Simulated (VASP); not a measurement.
Input:

```yaml
crystal:
  lattice:
    - [-1.65973, 1.65973, 1.65973]
    - [1.65973, -1.65973, 1.65973]
    - [1.65973, 1.65973, -1.65973]
  atoms:
    - { symbol: Ta, position: [0.00000, 0.00000, 0.00000] }
```

The numbers are results of PBE GGA, VASP's PBE PAW potentials (set 64) (plane waves; VASP 6.6.1), not measurements. Settings: 480 eV cut-off, 14×14×14 Γ-centred mesh, first-order Methfessel-Paxton smearing of 0.10 eV, potentials Ta_pv.

Stress in GPa, positive for a compressed cell; the cube axes lie along x, y and z, and the ions stay on their sites.

```csv
strain,σxx,σyy,σzz
none,-0.01,-0.01,-0.01
"εxx = +2.0 %, εyy = +2.0 %, εzz = +2.0 %",-10.89,-10.89,-10.89
"εyy = -1.0 %, εzz = -1.0 %",3.50,4.68,4.68
εzz = +0.5 %,-0.88,-0.88,-1.33
εzz = +1.5 %,-2.38,-2.38,-4.18
```

Question: Fit C11 and C12 to these rows, and predict the stress for εxx = -4.0 %, εyy = -4.0 %.

Answer: Least squares on Δσ_i = −C11 ε_i − C12 (ε_j + ε_k) over all components shown gives C11 = 264 GPa and C12 = 146 GPa, and so σxx, σyy, σzz = 16.39, 16.39, 11.70 GPa. The run gave 21.55, 21.55, 15.21 GPa; the difference holds the non-linear terms and numerical noise.

Left out are shears, moved atoms, failed runs and, from the fit, strains over 2.5 %.

The compound is Ta in the bcc structure.
